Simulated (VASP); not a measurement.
Input:

```
Be2C
1.0
    0.00000     2.20064     2.20064
    2.20064     0.00000     2.20064
    2.20064     2.20064     0.00000
Be C
2 1
Direct
  0.25000   0.25000   0.25000
  0.75000   0.75000   0.75000
  0.00000   0.00000   0.00000
```

Calculation: AM05 GGA, VASP's PBE PAW potentials (set 64) (plane waves; VASP). Settings: 520 eV cut-off, 9×9×9 Γ-centred mesh, Gaussian smearing of 0.050 eV, potentials Be C.

Give the stress tensor in GPa (positive for a compressed cell).

```
-10.96    0.00    0.00
  0.00  -10.96    0.00
  0.00    0.00  -10.96
```
The pressure is its mean diagonal, -10.96 GPa.

The compound is Be2C in the antifluorite structure. This cell is one point of a volume scan, at 1.06 of the reference volume.
